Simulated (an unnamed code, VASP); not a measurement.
# Cross-check of TiSeS (1T-TiSSe bilayer, like faces together) between VASP and the unnamed code

One calculation is typed for both programs; each brings its own data sets. How far apart do they land? Of the first pair: The structure shown is the start of the unnamed-code relaxation below; VASP solves that cell, so the two are compared at the walk's first step.

Calculated with the unnamed code; plane waves, with VASP 6.6.1 beside it; r2SCAN with D4.

## Step 1: Starting point

The cell holds 6 atoms: 2 Se, 2 Ti and 2 S. Its edges and angles: a = 3.475 Å, b = 3.475 Å, c = 50.010 Å, α = 90.0°, β = 90.0°, γ = 120.0°. Vacuum lies along c.

## Step 2: unnamed code: relaxation, r2SCAN with D4

The unnamed code runs on its default PAW (the set named soft_2) files.

The two programs are compared at the cell with which this relaxation starts, whose forces are those of its first step.

Contents of input.yaml:

```yaml
crystal:
  lattice:
    - [3.475, 0.0, 0.0]
    - [-1.7375, 3.0094382782, 0.0]
    - [0.0, 0.0, 50.0096228985]
  atoms:
    - { symbol: Se, position: [0.6666666667, 0.3333333333, 0.4049220695] }
    - { symbol: Ti, position: [0.0, 0.0, 0.4398460891] }
    - { symbol: S, position: [0.3333333333, 0.6666666667, 0.4700057726] }
    - { symbol: Se, position: [0.0, 0.0, 0.5950779305] }
    - { symbol: Ti, position: [0.3333333333, 0.6666666667, 0.5601539109] }
    - { symbol: S, position: [0.6666666667, 0.3333333333, 0.5299942274] }
  periodic: [true, true, false]
kpoints:
  mp_grid: { grid: [12, 12, 1] }
hamiltonian:
  xc: r2scan
  dispersion: d4
scf:
  occupations: { method: fermi_dirac, width: 0.05 }
  convergence: { dr2_threshold: 1.0e-09 }
relax:
  f_tol: 0.004
  max_steps: 90
  cell: {}
output:
  write_potential: true
  write_density: true
  volumetric_format: npy
```

Started as:

```
$ dft run input.yaml --threads 4 --pin off --max-ram 12288MiB --backend cpu --events-out ev --progress --plain --runs-dir out
```

Numbers of over 12 decimals in the logs are rounded to 6 here.

The log of the run:

```text
Warning: relax.cell: scf.convergence.dr2_threshold = 1e-9 eV is looser than the 1.57635308235e-10 eV advised for a relaxation that steers and ends on the stress (1e-10 eV for each atom of the cell: 6, times the square of relax.cell.stress_2d_tol = 0.05 N/m over 19.5 Å (the atoms' height at the walk's start and 5 Å past either face), 2.563e-2 GPa, over a crystal's default 0.05). What an SCF threshold leaves in a stress goes as its square root, and in the free energy as the threshold itself, and one threshold admits the most on a small cell: [figures from the program's tests cut] Set scf.convergence.dr2_threshold to 1.57635308235e-10 eV or tighter. [rest of the remark cut]
Engine: dft, aarch64-unknown-linux-gnu
Pseudopotentials: kind: paw
Pseudopotential: Se, paw, valence charge 16, recommended cutoff 500 eV (meta_gga), Se.paw
Pseudopotential: Ti, paw, valence charge 12, recommended cutoff 500 eV (meta_gga), Ti.paw
Pseudopotential: S, paw, valence charge 6, recommended cutoff 500 eV (meta_gga), S.paw
Functional definition: r2SCAN
  parameter k0 = 0.174
  parameter k1 = 0.065
  parameter a1 = 4.9479
  exchange = r2scan_x(k0 = k0, k1 = k1, a1 = a1)
  correlation = r2scan_c
Crystal: 6 atoms, lattice volume = 522.991 Å³
Basis set: ecut = 500 eV, 13311 PW (Γ), exchange–correlation on 108×108×1500 points (64 copies of the dense FFT grid, shifted against one another)
Bands: 41, of which v1, the nominal top of the filled ones, is band 34 counted from 1 (33 counted from 0)
Symmetry: 6 space group operations
Space group: P3m1 (ITA 156), of the structure as read, at distance tolerance 8.1e-5 Å
k-points: 19 of 144 (time reversal used)
Non-local potential: Se, projectors of the file, l = 0: 2, l = 1: 2, l = 2: 3, l = 3: 1
Non-local potential: Ti, projectors of the file, l = 0: 3, l = 1: 2, l = 2: 3, l = 3: 1
Non-local potential: S, projectors of the file, l = 0: 2, l = 1: 2, l = 2: 2
PAW form: soft (Blöchl's): semilocal exchange-correlation on the pseudo side does not see the compensation charge
PAW frozen core: Se, regenerated for the run's functional (the file was generated under x = pbe(κ = 0.804, μ = 0.219515), c = pbe(β = 0.066725))
PAW frozen core: Ti, regenerated for the run's functional (the file was generated under x = pbe(κ = 0.804, μ = 0.219515), c = pbe(β = 0.066725))
PAW frozen core: S, regenerated for the run's functional (the file was generated under x = pbe(κ = 0.804, μ = 0.219515), c = pbe(β = 0.066725))
PAW one-centre angular grid: Se, 590 points (default); XC on 160 Gauss nodes
PAW one-centre angular grid: Ti, 590 points (default); XC on 160 Gauss nodes
PAW one-centre angular grid: S, 302 points (default); XC on 160 Gauss nodes
Initial density: superposition of atomic densities (neutral atoms: chi_scale 0, normalization atom), corrected by the library's trained network
Initial wavefunctions: pseudopotential atomic-orbital guess
Functional: x = r2scan, c = r2scan; τ floored in thin density (d = 2e-4 eV/Å³)
SCF iter   1: F=—  HF=-17785.084537 eV  |F-HF|=—  |Δ(HF+E_count)|=         —  Δρ=1.28e-2  dr2=2.45e0  dr2_τ=8.23e-2  ethr=1.77e-3  ⟨swp⟩=12.9  Hψ=4163  notcnv=0
preconditioner: auto → LDOS  [insulator: Δε(μ)=0.240 eV  Ē_g=7.067 eV  σ=0.050 eV  W_gap=0.65  n_scr=30 (ndim 8)  ℏωp=9.2 eV  f_vac=0.735  D(μ)=0.93/eV (n_scr^D=8)  ε∞_Penn≈2.7  β→1.0]
SCF iter   2: F=—  HF=-17787.209372 eV  |F-HF|=—  |Δ(HF+E_count)|=    2.12e0  Δρ=4.48e-2  dr2=3.39e1  dr2_τ=6.51e-1  ethr=1.77e-3  ⟨swp⟩=4.5  Hψ=2002  notcnv=0  defer=11  recentre
SCF iter   3: F=—  HF=-17784.955573 eV  |F-HF|=—  |Δ(HF+E_count)|=    2.25e0  Δρ=4.84e-3  dr2=3.33e-1  dr2_τ=1.69e-3  ethr=1.77e-3  ⟨swp⟩=3.9  Hψ=1906  notcnv=0  defer=5
SCF iter   4: F=—  HF=-17784.934009 eV  |F-HF|=—  |Δ(HF+E_count)|=   2.16e-2  Δρ=7.80e-4  dr2=7.14e-3  dr2_τ=2.15e-4  ethr=4.90e-4  ⟨swp⟩=2.9  Hψ=1402  notcnv=0  defer=10
SCF iter   5: F=—  HF=-17784.932398 eV  |F-HF|=—  |Δ(HF+E_count)|=   1.61e-3  Δρ=3.66e-4  dr2=2.39e-3  dr2_τ=2.36e-5  ethr=1.05e-5  ⟨swp⟩=3.0  Hψ=1682  notcnv=0  defer=10
SCF iter   6: F=—  HF=-17784.932276 eV  |F-HF|=—  |Δ(HF+E_count)|=   1.22e-4  Δρ=2.87e-4  dr2=8.41e-4  dr2_τ=2.82e-5  ethr=3.52e-6  ⟨swp⟩=3.1  Hψ=1554  notcnv=0  defer=10
SCF iter   7: F=—  HF=-17784.932180 eV  |F-HF|=—  |Δ(HF+E_count)|=   9.61e-5  Δρ=3.29e-5  dr2=1.74e-5  dr2_τ=6.92e-7  ethr=1.24e-6  ⟨swp⟩=2.7  Hψ=1049  notcnv=0  defer=10
[...]
eigensolver tolerance schedule: the retry pair's looser diagonalisation over-reported the residual by 10033.40 of it (diagonalisation noise at an unbounded share of the residual, at the tolerance the schedule requests for it); recorded, not acted on — ethr = c·dr2/N_el stays at c = 1.0e-1
preconditioner: auto → LDOS  [insulator: Δε(μ)=0.368 eV  Ē_g=7.086 eV  σ=0.050 eV  W_gap=0.68  n_scr=30 (ndim 8)  ℏωp=9.2 eV  f_vac=0.746  D(μ)=0.91/eV (n_scr^D=8)  ε∞_Penn≈2.7  β→1.0]
SCF iter   2: F=—  HF=-17785.543970 eV  |F-HF|=—  |Δ(HF+E_count)|=   5.56e-5  Δρ=1.17e-5  dr2=2.74e-6  dr2_τ=5.37e-8  ethr=3.13e-10  ⟨swp⟩=5.8  Hψ=2789  notcnv=0
SCF iter   3: F=—  HF=-17785.543969 eV  |F-HF|=—  |Δ(HF+E_count)|=   2.97e-7  Δρ=2.72e-6  dr2=9.90e-8  dr2_τ=3.10e-9  ethr=3.13e-10  ⟨swp⟩=3.5  Hψ=1452  notcnv=0
SCF iter   4: F=—  HF=-17785.543964 eV  |F-HF|=—  |Δ(HF+E_count)|=   5.37e-6  Δρ=2.10e-6  dr2=6.20e-8  dr2_τ=2.63e-9  ethr=1.46e-10  ⟨swp⟩=2.7  Hψ=1141  notcnv=0
SCF iter   5: F=—  HF=-17785.543966 eV  |F-HF|=—  |Δ(HF+E_count)|=   2.41e-6  Δρ=1.41e-6  dr2=2.07e-8  dr2_τ=1.11e-9  ethr=9.11e-11  ⟨swp⟩=2.8  Hψ=1116  notcnv=0
SCF iter   6: F=—  HF=-17785.543968 eV  |F-HF|=—  |Δ(HF+E_count)|=   2.16e-6  Δρ=6.93e-7  dr2=6.55e-9  dr2_τ=2.66e-10  ethr=3.05e-11  ⟨swp⟩=3.2  Hψ=1278  notcnv=0
SCF iter   7: F=-17785.543969 eV  HF=-17785.543969 eV  |F-HF|=2.19e-8  |Δ(HF+E_count)|=   7.81e-7  Δρ=1.62e-7  dr2=3.76e-10  dr2_τ=1.48e-11  ethr=1.47e-12  ⟨swp⟩=11.4  Hψ=6066  notcnv=0
SCF 7 converged in 7 iterations: F = -17785.543969 eV  dr2 = 3.76e-10
relax step   7: F+E_penalty+E_count = -17785.54396929 eV  Δ(F+E_penalty+E_count) = -2.449e-5 eV  max|allowed force component| = 1.471e-3 eV/Å  Δτ_max = 0.0000 Å  P = +0.002 N/m  Ω = 523.493 Å³  fix = [c, alpha, beta]  reactions: c +0.000 N/m  stress off target by 2.08e-3 N/m on what of the cell is left free  SCF on the basis re-selected at this cell (its energy is not comparable with the rows above)  (7 SCF iters)
basis re-selected at this cell: Δ(F+E_penalty+E_count) = -2.449e-5 eV, ΔP = -0.002 N/m vs the last step (what re-selecting the basis moved, of the pressure what is left beyond the Pulay correction that the steps carried, after the strain that the cell walked since its last selection, with what the two solves' SCF thresholds leave and, on support functions, any second-order correction that the steps lacked; it is no m [...]
WARN: The output density's exchange-correlation potential varies sharply where the density is thin. Do not read a vacuum level from v_tot or v_xc, or from such a field of the output density. On a cell that repeats whose density bears no net charge and no dipole along the vacuum's axis use v_es (v_loc + v_h of the components); under efield.dipole_correction with no amplitude use v_es + v_field, which holds any externa [...]
SCF converged after 7 iterations
Free energy (F): -17785.543969 eV
Harris-Foulkes:  -17785.543969 eV  (|F-HF|=2.19e-8)
Internal energy: -17785.536096 eV  (E = F + TS)
E sigma→0 (E₀):  -17785.540033 eV
Entropy (-TS):   -0.007873 eV (-1.312 meV/atom)
Fermi energy:    -5.542644 eV
--- Per-component energies (eV) ---
  E_band       = -2186.191332
  E_kinetic    = 995.448995
  E_local      = -342806.932764  (includes V_loc(G=0)·N_el)
  E_nonlocal   = -1123.822844
  E_hartree    = 170666.082263
  E_xc         = -568.244276
  E_vxc        = -669.156373  (∫ρ·V_xc dr)
  E_paw        = -7179.522427  (= ΣΔE_a)
  E_vpaw       = 48.406155  (= ΣTr[D̂ρ^β])
  E_aug_tail   = -0.000237  (compensation charges beyond the density's cutoff)
  E_vtau       = 37.700382  (kinetic-family band-sum trace: ∫τ·v_τ [+ j·A + Jᵃ·Aᵃ] dr)
  E_ewald      = 162236.258471
  E_disp       = -0.547291  (pairwise vdW)
  E_core_change = -4.255988  (= ΣΔE_core)
  E_smearing   = -0.007873  (= −TS)
  E_closure    = -0.000000  (closes the sum)
  Σ components = -17785.543969   (vs F -17785.543969, Δ=0.00e0)
--- Forces (eV/Å), atoms counted from 1 ---
  atom   1  Se     0.00000000    -0.00000000    -0.00022916
  atom   2  Ti     0.00000000     0.00000000     0.00019707
  atom   3  S      0.00000000     0.00000000     0.00015674
  atom   4  Se     0.00000000    -0.00000000    -0.00027660
  atom   5  Ti    -0.00000000     0.00000000     0.00147207
  atom   6  S      0.00000000     0.00000000    -0.00131212
  max |Σ_I F_I| component: 8.00e-6 eV/Å
--- 2D stress c σ (N/m, compression-positive) ---
        0.002083       0.000000      -0.000000
        0.000000       0.002083       0.000000
       -0.000000       0.000000       0.000000
  P = ½ c Tr σ = 0.0021 N/m
--- Band table (eV; the first three rows and the last of 19) ---
  k-point 0: bands = [... 30 lower, -5.4722, -5.4722, -5.4255, -5.4255, -5.1618, -5.1618, -5.1546, -5.1546, ... 3 higher]
  k-point 1: bands = [... 30 lower, -6.2232, -6.1857, -5.9161, -5.8727, -4.9772, -4.9632, -4.7434, -4.7204, ... 3 higher]
  k-point 2: bands = [... 30 lower, -6.9506, -6.5547, -6.4078, -6.3646, -5.0332, -5.0108, -4.3308, -4.3049, ... 3 higher]
  k-point 18: bands = [... 30 lower, -8.3181, -8.1624, -8.1604, -8.1419, -4.4437, -4.4430, -4.1361, -4.1343, ... 3 higher]
  the weakly bound empty levels are not read free of the cell's end (no_gap_told)
--- Relaxed structure (6 steps of the walk, 6 accepted, 1 SCFs on fresh bases) ---
  F+E_penalty+E_count = -17785.54396929 eV   max|allowed force component| = 1.471e-3 eV/Å   (the final SCF, on the basis selected at the relaxed cell)
  cell:  # Å, volume = 523.4926 Å³
    - [3.476668, 0.0, 0]
    - [-1.738334, 3.010882, 0]
    - [0, 0, 50.0096228985]
  atoms:
    - { symbol: Se, position: [0.666667, 0.333333, 0.410452] }
    - { symbol: Ti, position: [0, 0, 0.442356] }
    - { symbol: S, position: [0.333333, 0.666667, 0.468896] }
    - { symbol: Se, position: [0, 0, 0.589544] }
    - { symbol: Ti, position: [0.333333, 0.666667, 0.557675] }
    - { symbol: S, position: [0.666667, 0.333333, 0.531077] }
```

The job ended after 3.7 min (4 threads of Arm Neoverse V1, shared host; peak memory 1.9 GiB).

In the SCF lines HF is the Harris–Foulkes energy and dr2 the Hartree energy of the density residual, in eV; the loop may stop once dr2 is under the threshold and the program's other checks hold. Hψ counts applications of the Hamiltonian.

[end of part 1 of 2]

[Lines on the potential files, build, host, timing and source positions are cut from VASP's logs without a mark.]

[Logs are printed without paths, hosts, clocks, repeated set-up lines and the standing remarks that a program may print on its own settings, such as how far it seeks lower states.]

[Hosts, paths, dates, database ids (printed as entryN), source tags and the programs' standing remarks are cut or masked in the printed files.]

[VASP runs that did not converge can be left out without a line of their own.]
